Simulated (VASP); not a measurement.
Computed with PBEsol GGA, VASP's PBE PAW potentials (set 64) (plane waves; VASP). Each cell was relaxed at this level.

Question: Which of these has an unstable (imaginary) mode at Γ?
(A) CsI, Pm-3m (221)
(B) MgF2, P4_2/mnm (136)
(C) LiI, Fm-3m (225)
(D) PbTiO3, Pm-3m (221)

Answer: D, PbTiO3, Pm-3m (221). Its optical Γ-point modes are 149i (×3), 108 (×3), 227 (×3), 486 (×3) cm⁻¹.
